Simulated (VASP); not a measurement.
Method: PBE GGA, VASP's PBE PAW potentials (set 64) (plane waves; VASP).

Input for VASP

INCAR:
```
ALGO = Normal
DIPOL = 0.5 0.5 0.5
EDIFF = 1E-5
EDIFFG = -0.03
ENCUT = 400
GGA = PE
IBRION = 2
IDIPOL = 3
ISIF = 2
ISMEAR = 1
LASPH = .TRUE.
LCHARG = .FALSE.
LDIPOL = .TRUE.
LMAXMIX = 6
LREAL = .FALSE.
LWAVE = .TRUE.
NELM = 100
NELMIN = 4
NSW = 50
PREC = Normal
SIGMA = 0.1
SYSTEM = Hf(100) slab
```

**KPOINTS**
```
K-points
0
Gamma
6 9 1
```

### POSCAR
```
Hf(100) slab
1.0
  5.0584316649   0.0000000000   0.0000000000
  0.0000000000   3.2008951948   0.0000000000
  0.0000000000   0.0000000000  26.1394573846
Hf
8
Cart
  1.2646079162   1.6004475974   9.3736616970
  3.7938237487   0.0000000000   8.4496318785
  1.2646079162   0.0000000000  12.1456988738
  3.7938237487   1.6004475974  11.2216951947
  1.2646079162   1.6004475974  14.9177621899
  3.7938237487   0.0000000000  13.9937585108
  1.2646079162   0.0000000000  17.6898255061
  3.7938237487   1.6004475974  16.7657956876
```

POTCAR, in this order: Hf_pv (PBE.64 set). Program: vasp_std.

What VASP printed:

File OUTCAR:
```
 ion  position               nearest neighbor table
   1  0.250  0.500  0.359-   4 3.13   4 3.13   2 3.13   2 3.13   2 3.13   2 3.13   3 3.20   3 3.20
  LATTYP: Found a simple orthorhombic cell.
 ALAT       =     3.2008951948
 B/A-ratio  =     1.5803178039
 C/A-ratio  =     8.1662959247
 Subroutine PRICEL returns:
 Original cell was already a primitive cell.
 Subroutine GETGRP returns: Found  8 space group operations
The static configuration has the point symmetry C_2h.
 The point group associated with its full space group is D_2h.
The dynamic configuration has the point symmetry C_2h.
 Subroutine INISYM returns: Found  8 space group operations
 Subroutine IBZKPT returns following result:
 Found     20 irreducible k-points:

 Following reciprocal coordinates:
            Coordinates               Weight
  0.000000  0.000000  0.000000      1.000000
  0.166667  0.000000  0.000000      2.000000
  0.333333  0.000000  0.000000      2.000000
  0.500000  0.000000  0.000000      1.000000
  0.000000  0.111111  0.000000      2.000000
  0.166667  0.111111  0.000000      4.000000
  0.333333  0.111111  0.000000      4.000000
  0.500000  0.111111  0.000000      2.000000
  0.000000  0.222222  0.000000      2.000000
  0.166667  0.222222  0.000000      4.000000
  0.333333  0.222222  0.000000      4.000000
  0.500000  0.222222  0.000000      2.000000
  0.000000  0.333333  0.000000      2.000000
  0.166667  0.333333  0.000000      4.000000
  0.333333  0.333333  0.000000      4.000000
  0.500000  0.333333  0.000000      2.000000
  0.000000  0.444444  0.000000      2.000000
  0.166667  0.444444  0.000000      4.000000
  0.333333  0.444444  0.000000      4.000000
  0.500000  0.444444  0.000000      2.000000
   k-points           NKPTS =     20   k-points in BZ     NKDIM =     20   number of bands    NBANDS=     48
   number of dos      NEDOS =    301   number of ions     NIONS =      8
...
```

OSZICAR:
```
...
DAV:   1    -0.755242439549E+02    0.51421E-01   -0.19040E+01  1920   0.199E+01    0.366E+00
DAV:   2    -0.755999887298E+02   -0.75745E-01   -0.78267E-01  2256   0.384E+00    0.174E+00
DAV:   3    -0.756121192618E+02   -0.12131E-01   -0.17116E-01  2600   0.161E+00    0.273E+00
DAV:   4    -0.755955775372E+02    0.16542E-01   -0.41978E-02  2552   0.807E-01    0.963E-01
DAV:   5    -0.755967018222E+02   -0.11243E-02   -0.39039E-03  2472   0.256E-01    0.817E-01
DAV:   6    -0.755956219087E+02    0.10799E-02   -0.50498E-03  2632   0.280E-01    0.200E-01
DAV:   7    -0.755956967322E+02   -0.74824E-04   -0.82504E-04  2576   0.118E-01    0.179E-01
DAV:   8    -0.755956712905E+02    0.25442E-04   -0.22437E-04  2456   0.585E-02    0.896E-02
DAV:   9    -0.755956909173E+02   -0.19627E-04   -0.52448E-05  1936   0.310E-02    0.338E-02
DAV:  10    -0.755956957564E+02   -0.48392E-05   -0.52658E-06  1336   0.112E-02
   3 F= -.75595696E+02 E0= -.75591583E+02  d E =-.486556E-01
       N       E                     dE             d eps       ncg     rms          rms(c)
DAV:   1    -0.755952060489E+02    0.48487E-03   -0.17661E-01  1936   0.192E+00    0.363E-01
DAV:   2    -0.755959281448E+02   -0.72210E-03   -0.74086E-03  2320   0.372E-01    0.190E-01
DAV:   3    -0.755960497283E+02   -0.12158E-03   -0.19758E-03  2592   0.169E-01    0.292E-01
DAV:   4    -0.755958609842E+02    0.18874E-03   -0.50563E-04  2208   0.902E-02    0.930E-02
DAV:   5    -0.755958719046E+02   -0.10920E-04   -0.49449E-05  2000   0.287E-02    0.684E-02
DAV:   6    -0.755958701764E+02    0.17282E-05   -0.33728E-05  1824   0.252E-02
   4 F= -.75595870E+02 E0= -.75591682E+02  d E =-.488301E-01
       N       E                     dE             d eps       ncg     rms          rms(c)
DAV:   1    -0.755950709514E+02    0.80095E-03   -0.11030E+00  1920   0.496E+00    0.725E-01
DAV:   2    -0.755992130753E+02   -0.41421E-02   -0.42279E-02  2024   0.923E-01    0.275E-01
DAV:   3    -0.755999934238E+02   -0.78035E-03   -0.83267E-03  2608   0.337E-01    0.661E-01
DAV:   4    -0.755992344853E+02    0.75894E-03   -0.14687E-03  2536   0.158E-01    0.367E-01
DAV:   5    -0.755991673741E+02    0.67111E-04   -0.25714E-04  2344   0.658E-02    0.209E-01
DAV:   6    -0.755991505035E+02    0.16871E-04   -0.10686E-04  2256   0.441E-02    0.442E-02
DAV:   7    -0.755991564907E+02   -0.59872E-05   -0.37388E-05  1808   0.254E-02
   5 F= -.75599156E+02 E0= -.75594901E+02  d E =-.328631E-02
       N       E                     dE             d eps       ncg     rms          rms(c)
DAV:   1    -0.755931102107E+02    0.60403E-02   -0.25698E+00  1920   0.757E+00    0.113E+00
DAV:   2    -0.756027494661E+02   -0.96393E-02   -0.98962E-02  2000   0.141E+00    0.388E-01
DAV:   3    -0.756043349572E+02   -0.15855E-02   -0.16355E-02  2592   0.466E-01    0.923E-01
DAV:   4    -0.756028957857E+02    0.14392E-02   -0.28472E-03  2536   0.219E-01    0.529E-01
DAV:   5    -0.756027607850E+02    0.13500E-03   -0.51429E-04  2672   0.929E-02    0.304E-01
DAV:   6    -0.756027203426E+02    0.40442E-04   -0.24795E-04  2584   0.664E-02    0.582E-02
DAV:   7    -0.756027320341E+02   -0.11692E-04   -0.73381E-05  2088   0.331E-02    0.943E-02
DAV:   8    -0.756027330554E+02   -0.10213E-05   -0.11564E-05  1520   0.158E-02
   6 F= -.75602733E+02 E0= -.75598393E+02  d E =-.686288E-02
       N       E                     dE             d eps       ncg     rms          rms(c)
DAV:   1    -0.755660161416E+02    0.36716E-01   -0.10263E+01  1920   0.152E+01    0.224E+00
DAV:   2    -0.756051608329E+02   -0.39145E-01   -0.39838E-01  2048   0.285E+00    0.832E-01
DAV:   3    -0.756120887531E+02   -0.69279E-02   -0.75773E-02  2600   0.100E+00    0.201E+00
DAV:   4    -0.756054117348E+02    0.66770E-02   -0.13087E-02  2536   0.470E-01    0.114E+00
DAV:   5    -0.756048018593E+02    0.60988E-03   -0.22297E-03  2696   0.186E-01    0.683E-01
DAV:   6    -0.756045148487E+02    0.28701E-03   -0.12186E-03  2624   0.153E-01    0.154E-01
DAV:   7    -0.756045706087E+02   -0.55760E-04   -0.64680E-04  2632   0.921E-02    0.216E-01
DAV:   8    -0.756045512129E+02    0.19396E-04   -0.17835E-04  2024   0.474E-02    0.141E-01
DAV:   9    -0.756045568969E+02   -0.56840E-05   -0.22412E-05  1656   0.265E-02
   7 F= -.75604557E+02 E0= -.75600092E+02  d E =-.868672E-02
       N       E                     dE             d eps       ncg     rms          rms(c)
DAV:   1    -0.756008163133E+02    0.37349E-02   -0.10731E+00  1920   0.491E+00    0.758E-01
DAV:   2    -0.756049322627E+02   -0.41159E-02   -0.41784E-02  2048   0.918E-01    0.310E-01
DAV:   3    -0.756058719534E+02   -0.93969E-03   -0.10707E-02  2616   0.385E-01    0.731E-01
DAV:   4    -0.756048047009E+02    0.10673E-02   -0.23124E-03  2568   0.189E-01    0.323E-01
DAV:   5    -0.756047476354E+02    0.57065E-04   -0.34182E-04  2528   0.729E-02    0.153E-01
DAV:   6    -0.756047465023E+02    0.11331E-05   -0.65746E-05  2216   0.332E-02
   8 F= -.75604747E+02 E0= -.75600298E+02  d E =-.887633E-02
       N       E                     dE             d eps       ncg     rms          rms(c)
DAV:   1    -0.755958079849E+02    0.89397E-02   -0.27314E+00  1920   0.802E+00    0.120E+00
DAV:   2    -0.756072616735E+02   -0.11454E-01   -0.11814E-01  1928   0.157E+00    0.392E-01
DAV:   3    -0.756087612177E+02   -0.14995E-02   -0.16720E-02  2576   0.467E-01    0.858E-01
DAV:   4    -0.756079223468E+02    0.83887E-03   -0.15661E-03  2512   0.160E-01    0.697E-01
DAV:   5    -0.756078404220E+02    0.81925E-04   -0.23982E-04  2712   0.552E-02    0.607E-01
DAV:   6    -0.756073236914E+02    0.51673E-03   -0.16963E-03  2280   0.153E-01    0.160E-01
DAV:   7    -0.756073451928E+02   -0.21501E-04   -0.28936E-04  2512   0.689E-02    0.931E-02
DAV:   8    -0.756073432703E+02    0.19225E-05   -0.34386E-05  1672   0.267E-02
   9 F= -.75607343E+02 E0= -.75603008E+02  d E =-.259677E-02
       N       E                     dE             d eps       ncg     rms          rms(c)
DAV:   1    -0.756054816663E+02    0.18635E-02   -0.52507E-01  1920   0.352E+00    0.574E-01
DAV:   2    -0.756076724252E+02   -0.21908E-02   -0.22903E-02  1984   0.683E-01    0.144E-01
DAV:   3    -0.756079396469E+02   -0.26722E-03   -0.27067E-03  2592   0.188E-01    0.325E-01
DAV:   4    -0.756077892614E+02    0.15039E-03   -0.28491E-04  2248   0.673E-02    0.242E-01
DAV:   5    -0.756077457860E+02    0.43475E-04   -0.75863E-05  2192   0.362E-02    0.158E-01
DAV:   6    -0.756077142866E+02    0.31499E-04   -0.11722E-04  2024   0.427E-02    0.352E-02
DAV:   7    -0.756077196430E+02   -0.53564E-05   -0.36225E-05  1912   0.263E-02
  10 F= -.75607720E+02 E0= -.75603449E+02  d E =-.297314E-02
       N       E                     dE             d eps       ncg     rms          rms(c)
DAV:   1    -0.756076581117E+02    0.56175E-04   -0.17015E-02  1920   0.633E-01    0.109E-01
DAV:   2    -0.756077355440E+02   -0.77432E-04   -0.81898E-04  2056   0.123E-01    0.552E-02
DAV:   3    -0.756077386758E+02   -0.31318E-05   -0.54259E-05  1944   0.328E-02    0.402E-02
DAV:   4    -0.756077365229E+02    0.21530E-05   -0.39611E-05  1760   0.241E-02
  11 F= -.75607737E+02 E0= -.75603465E+02  d E =-.299002E-02
       N       E                     dE             d eps       ncg     rms          rms(c)
DAV:   1    -0.756061504797E+02    0.15882E-02   -0.43492E-01  1920   0.321E+00    0.422E-01
DAV:   2    -0.756081739113E+02   -0.20234E-02   -0.21325E-02  2160   0.622E-01    0.190E-01
DAV:   3    -0.756082287977E+02   -0.54886E-04   -0.77926E-04  2624   0.982E-02    0.120E-01
DAV:   4    -0.756082420080E+02   -0.13210E-04   -0.22959E-04  2136   0.492E-02    0.140E-01
DAV:   5    -0.756082251339E+02    0.16874E-04   -0.29380E-05  1752   0.234E-02    0.101E-01
DAV:   6    -0.756082278995E+02   -0.27656E-05   -0.57610E-05  2008   0.284E-02
  12 F= -.75608228E+02 E0= -.75604132E+02  d E =-.491377E-03
```

File OUTCAR:
```
------------------------ aborting loop because EDIFF is reached ----------------------------------------
  FORCE on cell =-STRESS in cart. coord.  units (eV):
  Direction    XX          YY          ZZ          XY          YZ          ZX
  --------------------------------------------------------------------------------------
  Total       -2.7882288     -4.6148845     -0.1629320      0.0000000      0.0000000     -0.0000000
  in kB      -10.5549233    -17.4697829     -0.6167838      0.0000000      0.0000000     -0.0000000
  external PRESSURE =      -9.5471634 kB  Pullay stress =       0.0000000 kB
  volume of cell :      423.24
      direct lattice vectors                 reciprocal lattice vectors
     5.058431665  0.000000000  0.000000000     0.197689732  0.000000000  0.000000000
     0.000000000  3.200895195  0.000000000     0.000000000  0.312412603  0.000000000
     0.000000000  0.000000000 26.139457385     0.000000000  0.000000000  0.038256341
 POSITION                                       TOTAL-FORCE (eV/Angst)
 -----------------------------------------------------------------------------------
      1.26461      1.60045      9.42179         0.000000      0.000000     -0.008530
      3.79382      0.00000      8.56077         0.000000     -0.000000      0.014893
      1.26461      0.00000     12.15636         0.000000     -0.000000     -0.021094
      3.79382      1.60045     11.20653         0.000000     -0.000000      0.005918
      1.26461      1.60045     14.93293         0.000000      0.000000     -0.005918
      3.79382      0.00000     13.98310         0.000000     -0.000000      0.021094
      1.26461      0.00000     17.57869        -0.000000     -0.000000     -0.014893
      3.79382      1.60045     16.71767         0.000000     -0.000000      0.008530
 -----------------------------------------------------------------------------------
    total drift:                                0.000000     -0.000000      0.000000
  FREE ENERGIE OF THE ION-ELECTRON SYSTEM (eV)
  ---------------------------------------------------
  free  energy   TOTEN  =       -75.6082278995 eV

  energy  without entropy=      -75.5959401151  energy(sigma->0) =      -75.60413197

 reached required accuracy - stopping structural energy minimisation
```
(Selected blocks of OUTCAR.)

### CONTCAR
```
Hf(100) slab
   1.00000000000000
     5.0584316648999996    0.0000000000000000    0.0000000000000000
     0.0000000000000000    3.2008951948000002    0.0000000000000000
     0.0000000000000000    0.0000000000000000   26.1394573846000000
  Hf
     8
Direct
     0.2500000000000000    0.5000000000000000    0.3604432602184884
     0.7500000000000000    0.0000000000000000    0.3275036416846606
     0.2500000000000000    0.0000000000000000    0.4650578552434450
     0.7500000000000000    0.5000000000000000    0.4287207031197118
     0.2500000000000000    0.5000000000000000    0.5712792968802884
     0.7500000000000000    0.0000000000000000    0.5349421447565551
     0.2500000000000000    0.0000000000000000    0.6724963583153395
     0.7500000000000000    0.5000000000000000    0.6395567397815115
```

OUTCAR:
```
 val. band max:       -0.0622411755   @ k =   0.1667   0.4444   0.0000

 cond. band min:      -0.0412182516   @ k =   0.5000   0.3333   0.0000


 Fermi energy:        -0.0453413402

 k-point     1 :       0.0000    0.0000    0.0000
  band No.  band energies     occupation
      1     -31.3086      2.00000
      2     -31.3060      2.00000
      3     -31.2676      2.00000
      4     -31.2609      2.00000
      5     -31.0404      2.00000
      6     -30.8826      2.00000
      7     -30.8529      2.00000
      8     -30.8106      2.00000
      9     -30.8098      2.00000
     10     -30.7768      2.00000
     11     -30.6086      2.00000
     12     -30.5640      2.00000
     13     -30.5428      2.00000
     14     -30.5397      2.00000
     15     -30.5092      2.00000
     16     -30.5002      2.00000
     17     -30.4593      2.00000
     18     -30.4185      2.00000
     19     -30.4152      2.00000
     20     -30.3327      2.00000
     21     -30.3236      2.00000
     22     -30.2783      2.00000
     23     -30.2759      2.00000
     24     -30.2358      2.00000
     25      -7.1177      2.00000
     26      -6.2201      2.00000
     27      -4.9455      2.00000
     28      -3.8437      2.00000
     29      -3.4430      2.00000
     30      -2.7752      2.00000
     31      -2.6091      2.00000
     32      -2.3701      2.00000
     33      -2.0351      2.00000
     34      -1.3975      2.00000
     35      -0.6802      2.00000
     36      -0.5734      2.00000
     37      -0.3538      2.00012
     38      -0.2943      2.00243
     39      -0.0175      0.54821
     40       0.2431     -0.00035
     41       0.7801     -0.00000
     42       0.8397     -0.00000
     43       0.9564     -0.00000
     44       1.0636     -0.00000
     45       1.1372     -0.00000
     46       1.1767     -0.00000
     47       1.3074     -0.00000
     48       1.3145     -0.00000

 k-point     2 :       0.1667    0.0000    0.0000
  band No.  band energies     occupation
...
```

Unless said otherwise, spin-orbit coupling is left out, though it shifts the bands of the heavy elements here.

The cell is a thin slab with vacuum, built from Hf (hcp): (100) face.
